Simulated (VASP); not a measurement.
# SnI2 (R3m) in VASP: notebook

The runs below take SnI2 through single point, with PBE.

All numbers are computed with VASP 6.6.1; they aren't measurements. Logs are shortened: lines on timing, memory, paths and dates and some standing lists are left out, and cuts for length are marked.

## Step 1: The cell of the first run

The structure is trigonal, space group R3m (No. 160). Conventional cell: a = 4.313 Å, b = 4.313 Å, c = 22.296 Å, α = 90.00°, β = 90.00°, γ = 120.00°. Sn (site symmetry 3m) has 6 I at 3.21 Å and 6 Sn at 4.31 Å within 4.4 Å. I (site symmetry 3m) has 3 Sn at 3.21 Å and 10 I at 4.06 to 4.31 Å within 4.4 Å. I (site symmetry 3m) has 3 Sn at 3.21 Å and 10 I at 4.06 to 4.31 Å within 4.4 Å.

## Step 2: Single point, PBE

INCAR

```
  PREC = Accurate
  ENCUT = 500
  EDIFF = 1E-6
  ISMEAR = 1
  SIGMA = 0.05
  LREAL = F
  LASPH = T
  NELM = 120
  ALGO = Normal
  ISIF = 2
  LWAVE = F
  LCHARG = T
  GGA = PE
  LELF = T
  LVHAR = T
  NBANDS = 21
  GGA_COMPAT = F
```

KPOINTS

```
regular mesh
0
Gamma
  6 6 6
```

POSCAR

```
SnI2
1.0
    2.1567107550      1.2451775350      7.4319332263
   -2.1567107550      1.2451775350      7.4319332263
    0.0000000000     -2.4903550699      7.4319332263
Sn I
1 2
Direct
   -0.0000034434     -0.0000034434     -0.0000034434
    0.4243339606      0.4243339606      0.4243339606
    0.2423361495      0.2423361495      0.2423361495
```

Potentials or basis: VASP PAW PBE potentials, release 64 (Sn_d, I).

The run is started by

```sh
cat potpaw_PBE.64/Sn_d/POTCAR potpaw_PBE.64/I/POTCAR > POTCAR
mpirun -np 1 vasp_std > vasp.out
```

OUTCAR:

```text
PREC = Accurate
   ENCUT = 500
   EDIFF = 1E-6
   ISMEAR = 1
   LREAL = F
   LASPH = T
   NELM = 120
   ISIF = 2
   GGA = PE

 ion  position               nearest neighbor table
   1  1.000  1.000  1.000-   3 3.21   3 3.21   3 3.21   2 3.21   2 3.21   2 3.21
   2  0.424  0.424  0.424-   1 3.21   1 3.21   1 3.21
   3  0.242  0.242  0.242-   1 3.21   1 3.21   1 3.21

  LATTYP: Found a trigonal (rhomboedric) cell.
 ALAT       =     7.8380801128
 COS(alpha) =     0.8485761069

  Lattice vectors:

 A1 = (   2.1567107550,   1.2451775350,   7.4319332263)
 A2 = (  -2.1567107550,   1.2451775350,   7.4319332263)
 A3 = (   0.0000000000,  -2.4903550699,   7.4319332263)

Analysis of symmetry for initial positions (statically):
=====================================================================
 Subroutine PRICEL returns:
 Original cell was already a primitive cell.

 Routine SETGRP: Setting up the symmetry group for a
 trigonal (rhombohedral) supercell.

 Subroutine GETGRP returns: Found  6 space group operations
 (whereof  6 operations were pure point group operations)
 out of a pool of 12 trial point group operations.

The static configuration has the point symmetry C_3v.

Analysis of symmetry for dynamics (positions and initial velocities):
=====================================================================
 Subroutine PRICEL returns:
 Original cell was already a primitive cell.

 Routine SETGRP: Setting up the symmetry group for a
 trigonal (rhombohedral) supercell.

 Subroutine GETGRP returns: Found  6 space group operations
 (whereof  6 operations were pure point group operations)
 out of a pool of 12 trial point group operations.

The dynamic configuration has the point symmetry C_3v.

 Subroutine INISYM returns: Found  6 space group operations
 (whereof  6 operations are pure point group operations),
 and found     1 'primitive' translations

----------------------------------------------------------------------------------------

                                     Primitive cell

  volume of cell :     119.7502

  direct lattice vectors                    reciprocal lattice vectors
     2.156710755  1.245177535  7.431933226     0.231834519  0.133849722  0.044851497
    -2.156710755  1.245177535  7.431933226    -0.231834519  0.133849722  0.044851497
     0.000000000 -2.490355070  7.431933226     0.000000000 -0.267699444  0.044851497

  length of vectors
     7.838080113  7.838080113  7.838080113     0.271430744  0.271430744  0.271430744

  position of ions in fractional coordinates (direct lattice)
     0.999996557  0.999996557  0.999996557
     0.424333961  0.424333961  0.424333961
     0.242336149  0.242336149  0.242336149

  ion indices of the primitive-cell ions
   primitive index   ion index
                 1           1
                 2           2
                 3           3

----------------------------------------------------------------------------------------

 KPOINTS: regular mesh

Automatic generation of k-mesh.
 Grid dimensions read from file:
 generate k-points for:    6    6    6

 Generating k-lattice:

  Cartesian coordinates                     Fractional coordinates (reciprocal lattice)
     0.038639086  0.022308287  0.007475250     0.166666667  0.000000000 -0.000000000
    -0.038639086  0.022308287  0.007475250     0.000000000  0.166666667 -0.000000000
     0.000000000 -0.044616574  0.007475250     0.000000000  0.000000000  0.166666667

  Length of vectors
     0.045238457  0.045238457  0.045238457

  Shift w.r.t. Gamma in fractional coordinates (k-lattice)
     0.000000000  0.000000000  0.000000000

 Subroutine IBZKPT returns following result:
 ===========================================

 Found     32 irreducible k-points:

 Following reciprocal coordinates:
            Coordinates               Weight
  0.000000  0.000000  0.000000      1.000000
  0.166667  0.000000  0.000000      6.000000
  0.333333  0.000000  0.000000      6.000000
  0.500000  0.000000  0.000000      3.000000
  0.166667  0.166667  0.000000      6.000000
  0.333333  0.166667  0.000000     12.000000
[... 16 lines left out ...]
  0.500000  0.500000  0.166667      6.000000
 -0.333333  0.500000  0.166667     12.000000
 [... further k-points ...]
   k-points           NKPTS =     32   k-points in BZ     NKDIM =     32   number of bands    NBANDS=     21
   number of dos      NEDOS =    301   number of ions     NIONS =      3
   total plane-waves  NPLWV = 216000
   dimension x,y,z NGX =    60 NGY =   60 NGZ =   60
   dimension x,y,z NGXF=   120 NGYF=  120 NGZF=  120
   ions per type =               1   2
   NGX,Y,Z   is equivalent  to a cutoff of  12.73, 12.73, 12.73 a.u.
   NGXF,Y,Z  is equivalent  to a cutoff of  25.45, 25.45, 25.45 a.u.
 SYSTEM =  unknown system
   PREC   = accura    normal or accurate (medium, high low for compatibility)
   ISTART =      0    job   : 0-new  1-cont  2-samecut
   ICHARG =      2    charge: 1-file 2-atom 10-const
   ISPIN  =      1    spin polarized calculation?
   LNONCOLLINEAR =      F non collinear calculations
   LSORBIT =      F    spin-orbit coupling
   LASPH  =      T    aspherical Exc in radial PAW
   ENCUT  =  500.0 eV  36.75 Ry    6.06 a.u.  14.29 14.29 14.29*2*pi/ulx,y,z
   NELM   =    120;   NELMIN=  2; NELMDL= -5     # of ELM steps
   EDIFF  = 0.1E-05   stopping-criterion for ELM
   LREAL  =      F    real-space projection
   EDIFFG = 0.1E-04   stopping-criterion for IOM
   NSW    =      0    number of steps for IOM
   IBRION =     -1    ionic relax: 0-MD 1-quasi-New 2-CG
   NFREE  =      0    steps in history (QN), initial steepest desc. (CG)
   ISIF   =      2    stress and relaxation
   ISYM   =      2    0-nonsym 1-usesym 2-fastsym
   POTIM  = 0.5000    time-step for ionic-motion
   TEBEG  =    0.0;   TEEND  =   0.0 temperature during run
   PSTRESS=    0.0 pullay stress
   NELECT =      28.0000    total number of electrons
   NUPDOWN=      -1.0000    fix difference up-down
   EMIN   =  10.00;   EMAX   =-10.00  energy-range for DOS
   EFERMI =   0.00;   METHOD = LEGACY
   ISMEAR =     1;   SIGMA  =   0.05  broadening in eV -4-tet -1-fermi 0-gaus
   EFERMI_NEDOS =   21; number of points for ismear=-14 and -15
   IALGO  =     38    algorithm
   IMIX   =      4    mixing-type and parameters
     AMIX     =   0.40;   BMIX     =  1.00
     AMIX_MAG =   1.60;   BMIX_MAG =  1.00
  volume/ion in A,a.u.               =      39.92       269.37
  Fermi-wavevector in a.u.,A,eV,Ry     =   1.008561  1.905904 13.839778  1.017195
  Thomas-Fermi vector in A             =   2.141435
   LORBIT       =      0    0 simple, 1 ext, 2 COOP (PROOUT), +10 PAW based schemes
   GGA     = PE    functional components
   LHFCALC =     F    Hartree Fock is set to
   AEXX    =    0.0000 exact exchange contribution
   IVDW    =     0    specifies the selected vdW correction
   LEPSILON=     F    determine dielectric tensor
   LRPA    =     F    only Hartree local field effects (RPA)
 non-spin polarized calculation
 Methfessel and Paxton  Order N= 1 SIGMA  =   0.05
  energy-cutoff  :      500.00
  volume of cell :      119.75
 maximum number of plane-waves:      3058
 NGX is ok and might be reduce to    60
   NGX = 29   NGY = 29   NGZ = 29

 number of electron      27.9999998 magnetization

 Free energy of the ion-electron system (eV)
  ---------------------------------------------------
  ext. energy  EPLUGINS =         0.00000000
  ---------------------------------------------------
  free energy    TOTEN  =        -8.17804216 eV

  energy without entropy =       -8.17809018  energy(sigma->0) =       -8.17805817

 E-fermi :   3.4257     XC(G=0):  -8.2728

 val. band max:        3.3918893446   @ k =   0.5000   0.5000   0.5000
 cond. band min:       5.1234183634   @ k =  -0.1667   0.5000   0.1667
 fundamental gap:      1.7315290188
 Fermi energy:         3.4256979432

 k-point     1 :       0.0000    0.0000    0.0000
  band No.  band energies     occupation
      1     -17.8171      2.00000
      2     -17.8171      2.00000
      3     -17.7834      2.00000
      4     -17.7834      2.00000
      5     -17.7826      2.00000
      6      -9.1839      2.00000
[... 13 lines left out ...]
     20      10.9885      0.00000
     21      10.9885      0.00000

 k-point     2 :       0.1667    0.0000    0.0000
  band No.  band energies     occupation
      1     -17.8175      2.00000
      2     -17.8141      2.00000
      3     -17.7856      2.00000
      4     -17.7838      2.00000
      5     -17.7810      2.00000
      6      -9.0555      2.00000
[... 13 lines left out ...]
     20      10.2919      0.00000
     21      11.1665      0.00000

 k-point     3 :       0.3333    0.0000    0.0000
  band No.  band energies     occupation
      1     -17.8187      2.00000
      2     -17.8083      2.00000
      3     -17.7900      2.00000
      4     -17.7846      2.00000
      5     -17.7777      2.00000
      6      -8.7647      2.00000
[... 13 lines left out ...]
     20      11.2726      0.00000
     21      11.6437      0.00000

 k-point     4 :       0.5000    0.0000    0.0000
  band No.  band energies     occupation
      1     -17.8194      2.00000
      2     -17.8053      2.00000
      3     -17.7922      2.00000
      4     -17.7850      2.00000
      5     -17.7760      2.00000
      6      -8.5952      2.00000
[... 13 lines left out ...]
     20      11.5119      0.00000
     21      11.7696      0.00000

 k-point     5 :       0.1667    0.1667    0.0000
  band No.  band energies     occupation
      1     -17.8175      2.00000
      2     -17.8141      2.00000
      3     -17.7856      2.00000
      4     -17.7838      2.00000
      5     -17.7810      2.00000
      6      -9.0452      2.00000
[... 13 lines left out ...]
     20      10.4739      0.00000
     21      11.1747      0.00000

 k-point     6 :       0.3333    0.1667    0.0000
  band No.  band energies     occupation
      1     -17.8174      2.00000
      2     -17.8107      2.00000
      3     -17.7886      2.00000
      4     -17.7847      2.00000
      5     -17.7786      2.00000
      6      -8.8253      2.00000
[... 13 lines left out ...]
     20      10.3404      0.00000
     21      11.2884      0.00000

 k-point     7 :       0.5000    0.1667    0.0000
  band No.  band energies     occupation
      1     -17.8169      2.00000
      2     -17.8075      2.00000
      3     -17.7914      2.00000
      4     -17.7859      2.00000
      5     -17.7763      2.00000
      6      -8.5847      2.00000
[... 13 lines left out ...]
     20      10.9010      0.00000
     21      11.5912      0.00000
[... 291 lines left out ...]
      1     -17.8174      2.00000
      2     -17.8107      2.00000
      3     -17.7886      2.00000
      4     -17.7847      2.00000
      5     -17.7786      2.00000
      6      -8.7623      2.00000
[... 13 lines left out ...]
     20      10.5962      0.00000
     21      10.9772      0.00000

 k-point    21 :      -0.3333    0.3333    0.1667
  band No.  band energies     occupation
      1     -17.8169      2.00000
      2     -17.8075      2.00000
      3     -17.7914      2.00000
      4     -17.7859      2.00000
      5     -17.7763      2.00000
      6      -8.5491      2.00000
[... 13 lines left out ...]
     20      10.8939      0.00000
     21      11.6944      0.00000

 k-point    22 :      -0.1667    0.3333    0.1667
  band No.  band energies     occupation
      1     -17.8169      2.00000
      2     -17.8075      2.00000
      3     -17.7914      2.00000
      4     -17.7859      2.00000
      5     -17.7763      2.00000
      6      -8.5868      2.00000
[... 13 lines left out ...]
     20      11.3938      0.00000
     21      11.7354      0.00000

 k-point    23 :       0.5000    0.5000    0.1667
  band No.  band energies     occupation
      1     -17.8187      2.00000
      2     -17.8083      2.00000
      3     -17.7900      2.00000
      4     -17.7846      2.00000
      5     -17.7777      2.00000
      6      -8.6652      2.00000
[... 13 lines left out ...]
     20      11.2225      0.00000
     21      11.4836      0.00000

 k-point    24 :      -0.3333    0.5000    0.1667
  band No.  band energies     occupation
      1     -17.8169      2.00000
      2     -17.8075      2.00000
      3     -17.7914      2.00000
      4     -17.7859      2.00000
      5     -17.7763      2.00000
      6      -8.5273      2.00000
[... 13 lines left out ...]
     20      11.0833      0.00000
     21      11.7818      0.00000

 [... further k-points ...]

------------------------ aborting loop because EDIFF is reached ----------------------------------------

  FORCE on cell =-STRESS in cart. coord.  units (eV):
  Direction    XX          YY          ZZ          XY          YZ          ZX
  --------------------------------------------------------------------------------------
  -------------------------------------------------------------------------------------
  Total        0.9673083      0.9673083      0.8767794      0.0000000      0.0000000      0.0000000
  in kB       12.9419365     12.9419365     11.7307207      0.0000000      0.0000000      0.0000000
  external PRESSURE =      12.5381979 kB  Pullay stress =       0.0000000 kB

 VOLUME and BASIS-vectors are now :
 -----------------------------------------------------------------------------
  energy-cutoff  :      500.00
  volume of cell :      119.75
      direct lattice vectors                 reciprocal lattice vectors
     2.156710755  1.245177535  7.431933226     0.231834519  0.133849722  0.044851497
    -2.156710755  1.245177535  7.431933226    -0.231834519  0.133849722  0.044851497
     0.000000000 -2.490355070  7.431933226     0.000000000 -0.267699444  0.044851497

 POSITION                                       TOTAL-FORCE (eV/Angst)
 -----------------------------------------------------------------------------------
      0.00000      0.00000     22.29572         0.000000     -0.000000     -0.001734
      0.00000      0.00000      9.46086         0.000000      0.000000      0.019974
      0.00000      0.00000      5.40308         0.000000     -0.000000     -0.018240
 -----------------------------------------------------------------------------------
    total drift:                               -0.000000      0.000000      0.000639

  FREE ENERGIE OF THE ION-ELECTRON SYSTEM (eV)
  ---------------------------------------------------
  free  energy   TOTEN  =        -8.1780421632 eV

  energy  without entropy=       -8.1780901831  energy(sigma->0) =       -8.17805817
```

It took 3.4 min on 1 thread of Intel Xeon 8481C, shared host; peak memory 0.49 GiB.

What came out:

* Free energy: -8.1780 eV
* Pressure: 1.3 GPa
* Largest force: 0.020 eV/Å
* Band gap on the k mesh: 1.73 eV (least direct gap 2.28 eV)

Forces in eV/Å, atoms in the order of the input:
```
Sn   0.000  0.000 -0.002
I    0.000  0.000  0.020
I    0.000  0.000 -0.018
```

Stress tensor (GPa, compression positive):
```
1.29 0.00 0.00
0.00 1.29 0.00
0.00 0.00 1.17
```

Caveat: spin-orbit coupling is left out, which moves the levels of the heavy elements. A k mesh can miss the band edges.

## Step 3: Single point, PBE

INCAR

```
SYSTEM = SnI2
ALGO = Normal ; EDIFF = 1E-6
ENCUT = 500 ; GGA = PE
GGA_COMPAT = .FALSE. ; ISIF = 2
ISMEAR = 0 ; LASPH = .TRUE.
LCHARG = .FALSE. ; LREAL = .FALSE.
LWAVE = .FALSE. ; NBANDS = 21
NELM = 120 ; PREC = Accurate
SIGMA = 0.01
```

KPOINTS

```
k-points
0
G
  2 2 2
  0 0 0
```

POSCAR is that of step 2.

Potentials or basis: VASP PAW PBE potentials, release 64 (Sn_d, I).

The run is started by

```sh
cat potpaw_PBE.64/Sn_d/POTCAR potpaw_PBE.64/I/POTCAR > POTCAR
mpirun -np 1 vasp_std > vasp.out
```

Wall time 49 s (1 thread of Intel Xeon 8481C, shared host); peak memory 0.44 GiB.

It converged, with:

| Property | Result |
| --- | --- |
| Free energy | -7.6722 eV |
| Pressure | 2.8 GPa |
| Largest force | 0.270 eV/Å |
| Band gap on the k mesh | 1.69 eV (least direct gap 2.31 eV) |

Forces in eV/Å, atoms in the order of the input:
```
Sn   0.000  0.000  0.031
I    0.000  0.000 -0.270
I    0.000  0.000  0.240
```

Stress tensor (GPa, compression positive):
```
4.17 0.00 0.00
0.00 4.17 0.00
0.00 0.00 0.12
```

Levels at points of the mesh, in eV from the valence-band top:
| k point | band 11 | band 12 | band 13 | band 14 | band 15 | band 16 | band 17 | band 18 |
| --- | --- | --- | --- | --- | --- | --- | --- | --- |
| (0.00, 0.00, 0.00) | -1.16 | -1.16 | -0.85 | -0.85 | 2.80 | 2.80 | 2.90 | 6.02 |
| (0.50, 0.00, 0.00) | -1.98 | -1.57 | -1.40 | -0.74 | 1.69 | 3.04 | 3.25 | 5.90 |
| (0.50, 0.50, 0.00) | -2.17 | -1.67 | -1.09 | -0.75 | 2.00 | 2.84 | 2.90 | 5.45 |
| (0.50, 0.50, 0.50) | -1.28 | -0.68 | -0.68 | 0.00 | 2.31 | 2.75 | 2.75 | 5.45 |

Caveat: the k points lie up to 0.85 Å⁻¹ apart, too coarse for converged energies, forces and pressures; spin-orbit coupling is left out, which moves the levels of the heavy elements. A k mesh can miss the band edges.
